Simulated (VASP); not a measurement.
# Na3SeBr (Pm-3m) in VASP: a series of runs

Na3SeBr is run at these levels: PBEsol; tasks: single point.

All numbers are computed with VASP 6.6.1; they aren't measurements. Logs are shortened: lines on timing, memory, paths and dates and some standing lists are left out, and cuts for length are marked.

## Step 1: The cell of the first run

It takes space group Pm-3m (No. 221, cubic). The conventional cell has a = 5.389 Å, b = 5.389 Å, c = 5.389 Å, α = 90.00°, β = 90.00°, γ = 90.00°. Br (site symmetry m-3m) has 12 Na at 3.81 Å and 8 Se at 4.67 Å within 5.0 Å. Se (site symmetry m-3m) has 6 Na at 2.69 Å within 3.6 Å. Within 3.6 Å of Na (site symmetry 4/mmm) lie 2 Se at 2.69 Å.

## Step 2: Single point, PBEsol

Input file INCAR:

```
SYSTEM = Na3SeBr
PREC     = Accurate       ! precision mode
ENCUT    = 500            ! plane-wave cutoff, eV
EDIFF    = 1E-6           ! SCF threshold, eV
ISMEAR   = 0              ! smearing method
SIGMA    = 0.02           ! smearing width, eV
LREAL    = .False.        ! projectors in reciprocal space
LASPH    = .True.         ! aspherical terms in the spheres
NELM     = 120            ! most SCF steps
ALGO     = Normal         ! electronic algorithm
ISIF     = 2              ! what is computed and relaxed
LWAVE    = .False.        ! write WAVECAR
LCHARG   = .False.        ! write CHGCAR
GGA      = PS             ! functional
NBANDS   = 25             ! bands
GGA_COMPAT= .False.
```

Input file KPOINTS:

```
Automatic mesh
0
Gamma
  3 3 3
  0 0 0
```

Input file POSCAR:

```
Na3SeBr
1.0
    5.3888070342      0.0000000000      0.0000000000
    0.0000000000      5.3888070342      0.0000000000
    0.0000000000      0.0000000000      5.3888070342
Br Se Na
1 1 3
Direct
    0.0000000000      0.0000000000      0.0000000000
    0.5000000000      0.5000000000      0.5000000000
    0.5000000000      0.5000000000      0.0000000000
    0.0000000000      0.5000000000      0.5000000000
    0.5000000000      0.0000000000      0.5000000000
```

Potentials or basis: VASP PAW PBE potentials, release 64 (Br, Se, Na_pv).

On the command line:

```sh
$ cat potpaw_PBE.64/Br/POTCAR potpaw_PBE.64/Se/POTCAR potpaw_PBE.64/Na_pv/POTCAR > POTCAR
$ mpirun -np 1 vasp_std > vasp.out
```

OUTCAR:

```text
SYSTEM = Na3SeBr
   PREC = Accurate
   ENCUT = 500
   EDIFF = 1E-6
   ISMEAR = 0
   LREAL = .False.
   LASPH = .True.
   NELM = 120
   ISIF = 2
   GGA = PS

 ion  position               nearest neighbor table
   1  0.000  0.000  0.000-
   2  0.500  0.500  0.500-   3 2.69   4 2.69   5 2.69   3 2.69   5 2.69   4 2.69
   3  0.500  0.500  0.000-   2 2.69   2 2.69
   4  0.000  0.500  0.500-   2 2.69   2 2.69
   5  0.500  0.000  0.500-   2 2.69   2 2.69

  LATTYP: Found a simple cubic cell.
 ALAT       =     5.3888070342

  Lattice vectors:

 A1 = (   5.3888070342,   0.0000000000,   0.0000000000)
 A2 = (   0.0000000000,   5.3888070342,   0.0000000000)
 A3 = (   0.0000000000,   0.0000000000,   5.3888070342)

Analysis of symmetry for initial positions (statically):
=====================================================================
 Subroutine PRICEL returns:
 Original cell was already a primitive cell.

 Routine SETGRP: Setting up the symmetry group for a
 simple cubic supercell.

 Subroutine GETGRP returns: Found 48 space group operations
 (whereof 48 operations were pure point group operations)
 out of a pool of 48 trial point group operations.

The static configuration has the point symmetry O_h .

Analysis of symmetry for dynamics (positions and initial velocities):
=====================================================================
 Subroutine PRICEL returns:
 Original cell was already a primitive cell.

 Routine SETGRP: Setting up the symmetry group for a
 simple cubic supercell.

 Subroutine GETGRP returns: Found 48 space group operations
 (whereof 48 operations were pure point group operations)
 out of a pool of 48 trial point group operations.

The dynamic configuration has the point symmetry O_h .

 Subroutine INISYM returns: Found 48 space group operations
 (whereof 48 operations are pure point group operations),
 and found     1 'primitive' translations

----------------------------------------------------------------------------------------

                                     Primitive cell

  volume of cell :     156.4869

  direct lattice vectors                    reciprocal lattice vectors
     5.388807034  0.000000000  0.000000000     0.185569829  0.000000000  0.000000000
     0.000000000  5.388807034  0.000000000     0.000000000  0.185569829  0.000000000
[... 70 lines left out ...]
   EDIFF  = 0.1E-05   stopping-criterion for ELM
   LREAL  =      F    real-space projection
   EDIFFG = 0.1E-04   stopping-criterion for IOM
   NSW    =      0    number of steps for IOM
   IBRION =     -1    ionic relax: 0-MD 1-quasi-New 2-CG
   NFREE  =      0    steps in history (QN), initial steepest desc. (CG)
   ISIF   =      2    stress and relaxation
   ISYM   =      2    0-nonsym 1-usesym 2-fastsym
   POTIM  = 0.5000    time-step for ionic-motion
   TEBEG  =    0.0;   TEEND  =   0.0 temperature during run
   PSTRESS=    0.0 pullay stress
   NELECT =      34.0000    total number of electrons
   NUPDOWN=      -1.0000    fix difference up-down
   EMIN   =  10.00;   EMAX   =-10.00  energy-range for DOS
   EFERMI =   0.00;   METHOD = LEGACY
   ISMEAR =     0;   SIGMA  =   0.02  broadening in eV -4-tet -1-fermi 0-gaus
   EFERMI_NEDOS =   21; number of points for ismear=-14 and -15
   IALGO  =     38    algorithm
   IMIX   =      4    mixing-type and parameters
     AMIX     =   0.40;   BMIX     =  1.00
     AMIX_MAG =   1.60;   BMIX_MAG =  1.00
  volume/ion in A,a.u.               =      31.30       211.21
  Fermi-wavevector in a.u.,A,eV,Ry     =   0.984181  1.859833 13.178781  0.968613
  Thomas-Fermi vector in A             =   2.115395
   LORBIT       =      0    0 simple, 1 ext, 2 COOP (PROOUT), +10 PAW based schemes
   GGA     = PS    functional components
   LHFCALC =     F    Hartree Fock is set to
   AEXX    =    0.0000 exact exchange contribution
   IVDW    =     0    specifies the selected vdW correction
   LEPSILON=     F    determine dielectric tensor
   LRPA    =     F    only Hartree local field effects (RPA)
 non-spin polarized calculation
 Gauss-broadening in eV      SIGMA  =   0.02
  energy-cutoff  :      500.00
  volume of cell :      156.49
 maximum number of plane-waves:      3988
 NGX is ok and might be reduce to    40
   NGX = 19   NGY = 19   NGZ = 19

 number of electron      33.9999931 magnetization

 Free energy of the ion-electron system (eV)
  ---------------------------------------------------
  ext. energy  EPLUGINS =         0.00000000
  ---------------------------------------------------
  free energy    TOTEN  =       -15.30977472 eV

  energy without entropy =      -15.30977472  energy(sigma->0) =      -15.30977472

 E-fermi :  -0.9052     XC(G=0):  -7.1670

 val. band max:       -1.0460220958   @ k =   0.0000   0.0000   0.0000
 cond. band min:       1.2737585864   @ k =   0.0000   0.0000   0.0000
 fundamental gap:      2.3197806823
 Fermi energy:        -0.9052196334

 k-point     1 :       0.0000    0.0000    0.0000
  band No.  band energies     occupation
      1     -23.3468      2.00000
      2     -23.3468      2.00000
      3     -23.3468      2.00000
      4     -23.3417      2.00000
      5     -23.3417      2.00000
      6     -23.3417      2.00000
[... 101 lines left out ...]
     24       8.2988      0.00000
     25       8.5962      0.00000

------------------------ aborting loop because EDIFF is reached ----------------------------------------

  FORCE on cell =-STRESS in cart. coord.  units (eV):
  Direction    XX          YY          ZZ          XY          YZ          ZX
  --------------------------------------------------------------------------------------
  -------------------------------------------------------------------------------------
  Total        0.0776440      0.0776440      0.0776440      0.0000000     -0.0000000     -0.0000000
  in kB        0.7949516      0.7949516      0.7949516      0.0000000     -0.0000000     -0.0000000
  external PRESSURE =       0.7949516 kB  Pullay stress =       0.0000000 kB

 VOLUME and BASIS-vectors are now :
 -----------------------------------------------------------------------------
  energy-cutoff  :      500.00
  volume of cell :      156.49
      direct lattice vectors                 reciprocal lattice vectors
     5.388807034  0.000000000  0.000000000     0.185569829  0.000000000  0.000000000
     0.000000000  5.388807034  0.000000000     0.000000000  0.185569829  0.000000000
     0.000000000  0.000000000  5.388807034     0.000000000  0.000000000  0.185569829

 POSITION                                       TOTAL-FORCE (eV/Angst)
 -----------------------------------------------------------------------------------
      0.00000      0.00000      0.00000         0.000000      0.000000      0.000000
      2.69440      2.69440      2.69440         0.000000      0.000000      0.000000
      2.69440      2.69440      0.00000         0.000000      0.000000      0.000000
      0.00000      2.69440      2.69440         0.000000      0.000000      0.000000
      2.69440      0.00000      2.69440         0.000000      0.000000      0.000000
 -----------------------------------------------------------------------------------
    total drift:                               -0.000000      0.000000     -0.000000

  FREE ENERGIE OF THE ION-ELECTRON SYSTEM (eV)
  ---------------------------------------------------
  free  energy   TOTEN  =       -15.3097747192 eV

  energy  without entropy=      -15.3097747192  energy(sigma->0) =      -15.30977472
```

OSZICAR:

```text
N       E                     dE             d eps       ncg     rms          rms(c)
DAV:   1     0.276817212450E+03    0.27682E+03   -0.16023E+04   200   0.127E+03
DAV:   2     0.123425054913E+02   -0.26447E+03   -0.25245E+03   208   0.330E+02
DAV:   3    -0.155919295225E+02   -0.27934E+02   -0.27652E+02   246   0.114E+02
DAV:   4    -0.164562027246E+02   -0.86427E+00   -0.86251E+00   223   0.205E+01
DAV:   5    -0.164735072414E+02   -0.17305E-01   -0.17298E-01   256   0.297E+00    0.370E+00
DAV:   6    -0.154312596476E+02    0.10422E+01   -0.12655E+00   246   0.557E+00    0.203E+00
DAV:   7    -0.152956939765E+02    0.13557E+00   -0.63163E-01   263   0.325E+00    0.121E+00
DAV:   8    -0.153087036764E+02   -0.13010E-01   -0.52815E-02   245   0.146E+00    0.293E-01
DAV:   9    -0.153085717756E+02    0.13190E-03   -0.80207E-03   254   0.534E-01    0.220E-01
DAV:  10    -0.153096145008E+02   -0.10427E-02   -0.22516E-03   246   0.227E-01    0.739E-02
DAV:  11    -0.153097602714E+02   -0.14577E-03   -0.39429E-04   222   0.110E-01    0.112E-02
DAV:  12    -0.153097736239E+02   -0.13352E-04   -0.31236E-05   248   0.341E-02    0.127E-02
DAV:  13    -0.153097746321E+02   -0.10082E-05   -0.58200E-06   207   0.128E-02    0.206E-03
DAV:  14    -0.153097747192E+02   -0.87112E-07   -0.35343E-07   176   0.450E-03
   1 F= -.15309775E+02 E0= -.15309775E+02  d E =-.374223E-24
```

Wall time 17 s (1 thread of AMD EPYC 9R45 (Zen 5), shared host); peak memory 0.2 GiB.

What came out:

```yaml
Free_energy: -15.3098 eV
Pressure: 0.1 GPa
Band_gap_on_the_k_mesh: 2.32 eV, direct
```

Levels at points of the mesh, in eV from the valence-band top:
| k point | band 14 | band 15 | band 16 | band 17 | band 18 | band 19 | band 20 | band 21 |
| --- | --- | --- | --- | --- | --- | --- | --- | --- |
| (0.00, 0.00, 0.00) | -1.11 | 0.00 | 0.00 | 0.00 | 2.32 | 4.96 | 4.96 | 7.79 |

Caveat: the PAW data sets were made with another functional, which shifts forces and pressure a little. A hybrid or GW would open this gap; PBEsol tends to underestimate it.

## Step 3: Single point, PBEsol

This run uses another cell than the first one, of 31.77 Å³/atom, 1.015 times its volume.

Input file INCAR:

```
ALGO = Normal
EDIFF = 1E-6
ENCUT = 500
GGA = PS
GGA_COMPAT = False
ISIF = 2
ISMEAR = 0
LASPH = True
LCHARG = False
LREAL = False
LWAVE = False
NBANDS = 25
NELM = 120
PREC = Accurate
SIGMA = 0.02
```

Input file KPOINTS:

```
k-points
0
Gamma
  3 3 3
```

POSCAR: that of step 2 with these lines changed.

```diff
@@ -2,5 +2,5 @@
 1.0
-    5.3888070342      0.0000000000      0.0000000000
-    0.0000000000      5.3888070342      0.0000000000
-    0.0000000000      0.0000000000      5.3888070342
+    5.4156174608      0.0000000000      0.0000000000
+    0.0000000000      5.4156174608      0.0000000000
+    0.0000000000      0.0000000000      5.4156174608
 Br Se Na
```

Potentials or basis: VASP PAW PBE potentials, release 64 (Br, Se, Na_pv).

On the command line:

```sh
$ cat potpaw_PBE.64/Br/POTCAR potpaw_PBE.64/Se/POTCAR potpaw_PBE.64/Na_pv/POTCAR > POTCAR
$ mpirun -np 1 vasp_std > vasp.out
```

Wall time 16 s (1 thread of AMD EPYC 9R45 (Zen 5), shared host); peak memory 0.2 GiB.

It converged, with:

```
Free energy            : -15.3094 eV
Pressure               : -0.2 GPa
Band gap on the k mesh : 2.30 eV, direct
```

Levels at points of the mesh, in eV from the valence-band top:
```tsv
k point	band 15	band 16	band 17	band 18	band 19	band 20
(0.00, 0.00, 0.00)	0.00	0.00	0.00	2.30	4.95	4.95
```

Caveat: the PAW data sets were made with another functional, which shifts forces and pressure a little.
